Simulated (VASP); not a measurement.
```yaml
crystal:
  lattice:
    - [0.00000, 3.35349, 3.25584]
    - [3.30100, 0.00000, 3.25584]
    - [3.30100, 3.35349, 0.00000]
  atoms:
    - { symbol: Na, position: [0.25000, 0.25000, 0.25000] }
    - { symbol: Na, position: [0.75000, 0.75000, 0.75000] }
    - { symbol: S, position: [0.99433, 0.00567, 0.00567] }
```

The base run (VASP): PBE GGA, plane waves, VASP's PBE PAW potentials (set 64). Settings: 400 eV cut-off, 5×5×5 Γ-centred mesh, Gaussian smearing of 0.050 eV, potentials Na_pv S.

The base run took about 10 core-seconds. The timings are rough (shared machines, no repeats); factors under 2 mean little.

Pressures at a finite cut-off, here 400 eV, hold a Pulay part, which wasn't tested here.

| setting | cost over the base run | electronic steps | pressure (GPa) |
|---|---|---|---|
| GGA = RP | within a factor of 2 | 15 | 0.70 |
| base run | reference | 13 | -0.65 |
| GGA = 91 | within a factor of 2 | 14 | -0.61 |
| GGA = AM | within a factor of 2 | 20 | -0.85 |
| AGGAC = 0.0, GGA = BO, LUSE_VDW = .TRUE., PARAM1 = 0.1833333333, PARAM2 = 0.22 | about 3 times | 13 | -1.32 |
| GGA removed, LMIXTAU = .TRUE., METAGGA = TPSS | about 6 times | 21 | -0.53 |
| GGA removed, LMIXTAU = .TRUE., METAGGA = R2SCAN | (withheld) | (withheld) | (withheld) |

Question: Some entries are withheld; supply them.

Answer: 
- GGA removed, LMIXTAU = .TRUE., METAGGA = R2SCAN, cost over the base run: about 7 times
- GGA removed, LMIXTAU = .TRUE., METAGGA = R2SCAN, electronic steps: 25
- GGA removed, LMIXTAU = .TRUE., METAGGA = R2SCAN, pressure (GPa): -1.49

Left out are runs that failed, have no time on record or changed the cell.

The compound is Na2S in the antifluorite structure. The cell was not relaxed at this level, it is distorted from the ideal structure.
